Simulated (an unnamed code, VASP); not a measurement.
## One calculation of CdNiSe3, two programs

INCAR

```
SYSTEM = CdNiSe3
ALGO = Normal
EDIFF = 1E-7
EDIFFG = -0.01
ENCUT = 600
GGA = PE
IBRION = 2
ISIF = 3
ISMEAR = 0
LASPH = .True.
LCHARG = .False.
LREAL = .False.
LWAVE = .False.
NELM = 100
NSW = 100
PREC = Accurate
SIGMA = 0.1
```

File KPOINTS:

```
k-points
0
Gamma
  8 8 8
  0 0 0
```

Contents of POSCAR:

```
CdNiSe3
1.0
    4.8584249000      0.0000000000      0.0000000000
    0.0000000000      4.8584249000      0.0000000000
    0.0000000000      0.0000000000      4.8584249000
Cd Ni Se
1 1 3
Direct
    0.5000000000      0.5000000000      0.5000000000
    0.0000000000      0.0000000000      0.0000000000
    0.5000000000      0.0000000000      0.0000000000
    0.0000000000      0.5000000000      0.0000000000
    0.0000000000      0.0000000000      0.5000000000
```

Input for the unnamed code:

```yaml
crystal:
  lattice:
    - [4.8584249, 0.0, 0.0]
    - [0.0, 4.8584249, 0.0]
    - [0.0, 0.0, 4.8584249]
  atoms:
    - { symbol: Cd, position: [0.5, 0.5, 0.5] }
    - { symbol: Ni, position: [0.0, 0.0, 0.0] }
    - { symbol: Se, position: [0.5, 0.0, 0.0] }
    - { symbol: Se, position: [0.0, 0.5, 0.0] }
    - { symbol: Se, position: [0.0, 0.0, 0.5] }
basis:
  ecutwfc: 420
kpoints:
  mp_grid: { grid: [8, 8, 8] }
hamiltonian:
  xc: pbe
scf:
  occupations: { method: gaussian, width: 0.1 }
output:
  forces: true
  stress: true
  eigenvalues: true
  write_density: true
  write_potential: true
  elf: true
  volumetric_format: npy
relax:
  adjacent_minimum: "off"
  f_tol: 0.01
  max_steps: 80
  cell: { stress_tol: 0.05 }
```

Alike in both runs: task relaxation of cell and atoms; functional PBE; k mesh 8 × 8 × 8; occupations gaussian, width 0.1 eV; no spin polarisation.

|  | VASP | unnamed code |
| --- | --- | --- |
| version | VASP 6.6.1 | unnamed code |
| potentials or method | VASP PAW PBE potentials, release 64 (Cd, Ni, Se) | scalar-relativistic, plane waves, PAW |
| plane-wave cutoff (eV) | 600 | 420 |
| valence electrons in the cell | 40 | 86 |

|  | VASP | unnamed code | unnamed code less VASP |
| --- | --- | --- | --- |
| gap on the k mesh at the Fermi level, each at its own relaxed structure (eV) | none | none | - |
| relaxed volume (Å³/atom) | 21.70 | 21.67 | -0.027 |
| relaxed cell length with the largest relative difference (Å) | 4.769 | 4.767 | -0.0020 |
| energy change over the relaxation (meV/atom) | -13 | -13 | -0.6 |

A gap of «none» marks a metal or a gap that the smearing closes. The two sets of potentials don't hold the same shells in valence.

Caveats: the run has no spin polarisation. Spin polarisation is off, so any magnetic state and its effect on volume and gap are missing.

Cost of the runs:

|  | unnamed code | VASP |
| --- | --- | --- |
| wall time | 76 s | not given |
| run on | 1 thread | 1 core |
| processor | Intel Xeon Platinum 8375C (Ice Lake) | Intel Xeon Platinum 8259CL (Skylake/Cascade Lake) |
| launch command | `dft run input.yaml --threads 1 --pin off --max-ram 2048MiB --backend cpu --events-out ev --progress --plain --runs-dir out` | `mpirun -np 1 vasp_std > vasp.out` |

Each time is that of a single run on a shared host, so it is rough. The unnamed code's time covers its whole relaxation, of 5 steps. The unnamed code was a development build.
